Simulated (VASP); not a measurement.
# LuP in VASP: a series of runs

LuP is run at these levels: PBEsol; tasks: single point.

Everything below comes from runs of VASP 6.6.1. Logs are shortened: lines on timing, memory, paths and dates and some standing lists are left out, and cuts for length are marked.

## (1) The cell of the first run

Symmetry: P-6m2, No. 187, hexagonal system. The conventional cell has a = 3.767 Å, b = 3.767 Å, c = 3.432 Å, α = 90.00°, β = 90.00°, γ = 120.00°. Lu (site symmetry -6m2) has 6 P at 2.77 Å and 8 Lu at 3.43 to 3.77 Å within 3.8 Å. P (site symmetry -6m2) has 6 Lu at 2.77 Å and 8 P at 3.43 to 3.77 Å within 3.8 Å.

## (2) Single point, PBEsol

File INCAR:

```
PREC = Accurate
ENCUT = 520
EDIFF = 1E-6
ISMEAR = 0
SIGMA = 0.05
LREAL = F
LASPH = T
NELM = 60
ALGO = Normal
ISIF = 2
LWAVE = F
LCHARG = F
GGA = PS
NBANDS = 22
```

File KPOINTS:

```
Automatic mesh
0
Gamma
  10 10 8
```

File POSCAR:

```
LuP
1.0
    3.7666626651      0.0000000000      0.0000000000
   -1.8833313325      3.2620255554      0.0000000000
    0.0000000000      0.0000000000      3.4316334562
Lu P
1 1
Direct
    0.0000000000      0.0000000000      0.0000000000
    0.6666666667      0.3333333333      0.5000000000
```

Potentials or basis: VASP PAW PBE potentials, release 64 (Lu, P).

Run with:

```sh
$ cat potpaw_PBE.64/Lu/POTCAR potpaw_PBE.64/P/POTCAR > POTCAR
$ mpirun -np 1 vasp_std > vasp.out
```

OUTCAR:

```text
PREC = Accurate
   ENCUT = 520
   EDIFF = 1E-6
   ISMEAR = 0
   LREAL = F
   LASPH = T
   NELM = 60
   ISIF = 2
   GGA = PS

 ion  position               nearest neighbor table
   1  0.000  0.000  0.000-   2 2.77   2 2.77   2 2.77   2 2.77   2 2.77   2 2.77
   2  0.667  0.333  0.500-   1 2.77   1 2.77   1 2.77   1 2.77   1 2.77   1 2.77

  LATTYP: Found a hexagonal cell.
 ALAT       =     3.7666626651
 C/A-ratio  =     0.9110540978

  Lattice vectors:

 A1 = (   3.7666626651,   0.0000000000,   0.0000000000)
 A2 = (  -1.8833313325,   3.2620255554,   0.0000000000)
 A3 = (   0.0000000000,   0.0000000000,   3.4316334562)

Analysis of symmetry for initial positions (statically):
=====================================================================
 Subroutine PRICEL returns:
 Original cell was already a primitive cell.

 Routine SETGRP: Setting up the symmetry group for a
 hexagonal supercell.

 Subroutine GETGRP returns: Found 12 space group operations
 (whereof 12 operations were pure point group operations)
 out of a pool of 24 trial point group operations.

The static configuration has the point symmetry D_3h.

Analysis of symmetry for dynamics (positions and initial velocities):
=====================================================================
 Subroutine PRICEL returns:
 Original cell was already a primitive cell.

 Routine SETGRP: Setting up the symmetry group for a
 hexagonal supercell.

 Subroutine GETGRP returns: Found 12 space group operations
 (whereof 12 operations were pure point group operations)
 out of a pool of 24 trial point group operations.

The dynamic configuration has the point symmetry D_3h.

 Subroutine INISYM returns: Found 12 space group operations
 (whereof 12 operations are pure point group operations),
 and found     1 'primitive' translations

----------------------------------------------------------------------------------------

                                     Primitive cell

  volume of cell :      42.1643

  direct lattice vectors                    reciprocal lattice vectors
     3.766662665  0.000000000  0.000000000     0.265487008  0.153278995  0.000000000
    -1.883331333  3.262025555  0.000000000     0.000000000  0.306557991  0.000000000
     0.000000000  0.000000000  3.431633456     0.000000000  0.000000000  0.291406414

  length of vectors
     3.766662665  3.766662665  3.431633456     0.306557991  0.306557991  0.291406414

  position of ions in fractional coordinates (direct lattice)
     0.000000000  0.000000000  0.000000000
     0.666666667  0.333333333  0.500000000

  ion indices of the primitive-cell ions
   primitive index   ion index
                 1           1
                 2           2

----------------------------------------------------------------------------------------

 KPOINTS: Automatic mesh

Automatic generation of k-mesh.
 Grid dimensions read from file:
 generate k-points for:   10   10    8

 Generating k-lattice:

  Cartesian coordinates                     Fractional coordinates (reciprocal lattice)
     0.026548701  0.015327900  0.000000000     0.100000000  0.000000000  0.000000000
     0.000000000  0.030655799  0.000000000     0.000000000  0.100000000  0.000000000
     0.000000000  0.000000000  0.036425802     0.000000000  0.000000000  0.125000000

  Length of vectors
     0.030655799  0.030655799  0.036425802

  Shift w.r.t. Gamma in fractional coordinates (k-lattice)
     0.000000000  0.000000000  0.000000000

 Subroutine IBZKPT returns following result:
 ===========================================

 Found     70 irreducible k-points:

 Following reciprocal coordinates:
            Coordinates               Weight
  0.000000  0.000000  0.000000      1.000000
  0.100000  0.000000  0.000000      6.000000
  0.200000  0.000000  0.000000      6.000000
  0.300000  0.000000  0.000000      6.000000
  0.400000  0.000000  0.000000      6.000000
  0.500000  0.000000  0.000000      3.000000
[... 16 lines left out ...]
  0.300000  0.100000  0.125000     24.000000
  0.400000  0.100000  0.125000     24.000000
 [... further k-points ...]
   k-points           NKPTS =     70   k-points in BZ     NKDIM =     70   number of bands    NBANDS=     22
   number of dos      NEDOS =    301   number of ions     NIONS =      2
   total plane-waves  NPLWV =  21952
   dimension x,y,z NGX =    28 NGY =   28 NGZ =   28
   dimension x,y,z NGXF=    56 NGYF=   56 NGZF=   56
   ions per type =               1   1
   NGX,Y,Z   is equivalent  to a cutoff of  12.36, 12.36, 13.56 a.u.
   NGXF,Y,Z  is equivalent  to a cutoff of  24.72, 24.72, 27.13 a.u.
 SYSTEM =  unknown system
   PREC   = accura    normal or accurate (medium, high low for compatibility)
   ISTART =      0    job   : 0-new  1-cont  2-samecut
   ICHARG =      2    charge: 1-file 2-atom 10-const
   ISPIN  =      1    spin polarized calculation?
   LNONCOLLINEAR =      F non collinear calculations
   LSORBIT =      F    spin-orbit coupling
   LASPH  =      T    aspherical Exc in radial PAW
   ENCUT  =  520.0 eV  38.22 Ry    6.18 a.u.   7.00  7.00  6.38*2*pi/ulx,y,z
   NELM   =     60;   NELMIN=  2; NELMDL= -5     # of ELM steps
   EDIFF  = 0.1E-05   stopping-criterion for ELM
   LREAL  =      F    real-space projection
   EDIFFG = 0.1E-04   stopping-criterion for IOM
   NSW    =      0    number of steps for IOM
   IBRION =     -1    ionic relax: 0-MD 1-quasi-New 2-CG
   NFREE  =      0    steps in history (QN), initial steepest desc. (CG)
   ISIF   =      2    stress and relaxation
   ISYM   =      2    0-nonsym 1-usesym 2-fastsym
   POTIM  = 0.5000    time-step for ionic-motion
   TEBEG  =    0.0;   TEEND  =   0.0 temperature during run
   PSTRESS=    0.0 pullay stress
   NELECT =      30.0000    total number of electrons
   NUPDOWN=      -1.0000    fix difference up-down
   EMIN   =  10.00;   EMAX   =-10.00  energy-range for DOS
   EFERMI =   0.00;   METHOD = LEGACY
   ISMEAR =     0;   SIGMA  =   0.05  broadening in eV -4-tet -1-fermi 0-gaus
   EFERMI_NEDOS =   21; number of points for ismear=-14 and -15
   IALGO  =     38    algorithm
   IMIX   =      4    mixing-type and parameters
     AMIX     =   0.40;   BMIX     =  1.00
     AMIX_MAG =   1.60;   BMIX_MAG =  1.00
  volume/ion in A,a.u.               =      21.08       142.27
  Fermi-wavevector in a.u.,A,eV,Ry     =   1.461505  2.761844 29.061995  2.135996
  Thomas-Fermi vector in A             =   2.577829
   LORBIT       =      0    0 simple, 1 ext, 2 COOP (PROOUT), +10 PAW based schemes
   GGA     = PS    functional components
   LHFCALC =     F    Hartree Fock is set to
   AEXX    =    0.0000 exact exchange contribution
   IVDW    =     0    specifies the selected vdW correction
   LEPSILON=     F    determine dielectric tensor
   LRPA    =     F    only Hartree local field effects (RPA)
 non-spin polarized calculation
 Gauss-broadening in eV      SIGMA  =   0.05
  energy-cutoff  :      520.00
  volume of cell :       42.16
 maximum number of plane-waves:      1149
 NGX is ok and might be reduce to    28
   NGX = 13   NGY = 13   NGZ = 13

 number of electron      29.9999996 magnetization

 Free energy of the ion-electron system (eV)
  ---------------------------------------------------
  ext. energy  EPLUGINS =         0.00000000
  ---------------------------------------------------
  free energy    TOTEN  =       -13.18673386 eV

  energy without entropy =      -13.18640375  energy(sigma->0) =      -13.18656880

 E-fermi :   4.2356     XC(G=0): -11.0367

 val. band max:        4.0846314172   @ k =   0.2000   0.1000   0.0000
 cond. band min:       4.2470518210   @ k =   0.1000   0.1000   0.0000
 fundamental gap:      0.1624204037
 Fermi energy:         4.2356162620

 k-point     1 :       0.0000    0.0000    0.0000
  band No.  band energies     occupation
      1     -51.6130      2.00000
      2     -22.2959      2.00000
      3     -22.2959      2.00000
      4     -22.0879      2.00000
      5      -7.0222      2.00000
      6      -0.4312      2.00000
[... 14 lines left out ...]
     21       9.4357      0.00000
     22      12.7471      0.00000

 k-point     2 :       0.1000    0.0000    0.0000
  band No.  band energies     occupation
      1     -51.6124      2.00000
      2     -22.3155      2.00000
      3     -22.3003      2.00000
      4     -22.0856      2.00000
      5      -6.8970      2.00000
      6      -0.4275      2.00000
[... 14 lines left out ...]
     21       9.3561      0.00000
     22      12.8642      0.00000

 k-point     3 :       0.2000    0.0000    0.0000
  band No.  band energies     occupation
      1     -51.6108      2.00000
      2     -22.3664      2.00000
      3     -22.3118      2.00000
      4     -22.0796      2.00000
      5      -6.5476      2.00000
      6      -0.4174      2.00000
[... 14 lines left out ...]
     21       9.7521      0.00000
     22      12.9440      0.00000

 k-point     4 :       0.3000    0.0000    0.0000
  band No.  band energies     occupation
      1     -51.6088      2.00000
      2     -22.4283      2.00000
      3     -22.3260      2.00000
      4     -22.0721      2.00000
      5      -6.0575      2.00000
      6      -0.4153      2.00000
[... 14 lines left out ...]
     21      10.6065      0.00000
     22      13.5403      0.00000

 k-point     5 :       0.4000    0.0000    0.0000
  band No.  band energies     occupation
      1     -51.6073      2.00000
      2     -22.4776      2.00000
      3     -22.3374      2.00000
      4     -22.0660      2.00000
      5      -5.5876      2.00000
      6      -0.5169      2.00000
[... 14 lines left out ...]
     21      10.6357      0.00000
     22      12.8142      0.00000

 k-point     6 :       0.5000    0.0000    0.0000
  band No.  band energies     occupation
      1     -51.6067      2.00000
      2     -22.4962      2.00000
      3     -22.3417      2.00000
      4     -22.0636      2.00000
      5      -5.3809      2.00000
      6      -0.6858      2.00000
[... 14 lines left out ...]
     21      10.4322      0.00000
     22      12.2654      0.00000

 k-point     7 :       0.1000    0.1000    0.0000
  band No.  band energies     occupation
      1     -51.6113      2.00000
      2     -22.3494      2.00000
      3     -22.3097      2.00000
      4     -22.0814      2.00000
      5      -6.6594      2.00000
      6      -0.4204      2.00000
[... 324 lines left out ...]
      6      -0.5700      2.00000
[... 14 lines left out ...]
     21      11.2563      0.00000
     22      13.1126      0.00000

 k-point    21 :       0.1000    0.1000    0.1250
  band No.  band energies     occupation
      1     -51.6096      2.00000
      2     -22.3439      2.00000
      3     -22.3048      2.00000
      4     -22.1304      2.00000
      5      -6.4720      2.00000
      6      -0.4222      2.00000
[... 14 lines left out ...]
     21      10.5663      0.00000
     22      12.3441      0.00000

 k-point    22 :       0.2000    0.1000    0.1250
  band No.  band energies     occupation
      1     -51.6079      2.00000
      2     -22.3960      2.00000
      3     -22.3208      2.00000
      4     -22.1225      2.00000
      5      -6.0811      2.00000
      6      -0.4170      2.00000
[... 14 lines left out ...]
     21      11.4712      0.00000
     22      12.4545      0.00000

 k-point    23 :       0.3000    0.1000    0.1250
  band No.  band energies     occupation
      1     -51.6061      2.00000
      2     -22.4471      2.00000
      3     -22.3370      2.00000
      4     -22.1146      2.00000
      5      -5.6336      2.00000
      6      -0.4455      2.00000
[... 14 lines left out ...]
     21      12.1971      0.00000
     22      12.8997      0.00000

 k-point    24 :       0.4000    0.1000    0.1250
  band No.  band energies     occupation
      1     -51.6050      2.00000
      2     -22.4782      2.00000
      3     -22.3470      2.00000
      4     -22.1098      2.00000
      5      -5.3140      2.00000
      6      -0.5134      2.00000
[... 14 lines left out ...]
     21      11.8401      0.00000
     22      13.1666      0.00000

 [... further k-points ...]

------------------------ aborting loop because EDIFF is reached ----------------------------------------

  FORCE on cell =-STRESS in cart. coord.  units (eV):
  Direction    XX          YY          ZZ          XY          YZ          ZX
  --------------------------------------------------------------------------------------
  -------------------------------------------------------------------------------------
  Total        0.0870733      0.0870733      0.1025465      0.0000000      0.0000000      0.0000000
  in kB        3.3086473      3.3086473      3.8966062      0.0000000      0.0000000      0.0000000
  external PRESSURE =       3.5046336 kB  Pullay stress =       0.0000000 kB

 VOLUME and BASIS-vectors are now :
 -----------------------------------------------------------------------------
  energy-cutoff  :      520.00
  volume of cell :       42.16
      direct lattice vectors                 reciprocal lattice vectors
     3.766662665  0.000000000  0.000000000     0.265487008  0.153278995  0.000000000
    -1.883331333  3.262025555  0.000000000     0.000000000  0.306557991  0.000000000
     0.000000000  0.000000000  3.431633456     0.000000000  0.000000000  0.291406414

 POSITION                                       TOTAL-FORCE (eV/Angst)
 -----------------------------------------------------------------------------------
      0.00000      0.00000      0.00000         0.000000      0.000000      0.000000
      1.88333      1.08734      1.71582         0.000000      0.000000      0.000000
 -----------------------------------------------------------------------------------
    total drift:                               -0.000000      0.000000      0.000000

  FREE ENERGIE OF THE ION-ELECTRON SYSTEM (eV)
  ---------------------------------------------------
  free  energy   TOTEN  =       -13.1867338579 eV

  energy  without entropy=      -13.1864037491  energy(sigma->0) =      -13.18656880
```

Run time: 82 s. Hardware: 1 thread of Intel Xeon 8259CL, shared host; peak memory 0.21 GiB.

What came out:

- Free energy: -13.1867 eV
- Pressure: 0.4 GPa
- Band gap on the k mesh: zero (bands 15 and 16 overlap by 0.34 eV)

Levels at points of the mesh, in eV from the Fermi level:
```tsv
k point	band 11	band 12	band 13	band 14	band 15	band 16	band 17	band 18	band 19	band 20
(0.00, 0.00, 0.00)	-4.59	-4.59	-1.27	-1.27	-0.34	0.61	3.20	4.77	4.77	5.20
(0.50, 0.00, 0.00)	-4.57	-4.54	-4.52	-0.62	-0.59	-0.29	4.01	4.91	5.18	5.83
(0.00, 0.00, 0.50)	-4.59	-4.54	-4.54	-0.46	-0.46	1.87	1.87	3.89	3.89	5.56
(0.50, 0.00, 0.50)	-4.56	-4.54	-3.77	-2.89	-1.94	0.64	4.59	5.14	5.49	7.14
```

Caveat: the PAW data sets were made with another functional, which shifts forces and pressure a little; spin-orbit coupling is left out, which moves the levels of the heavy elements.

[end of part 1 of 2]
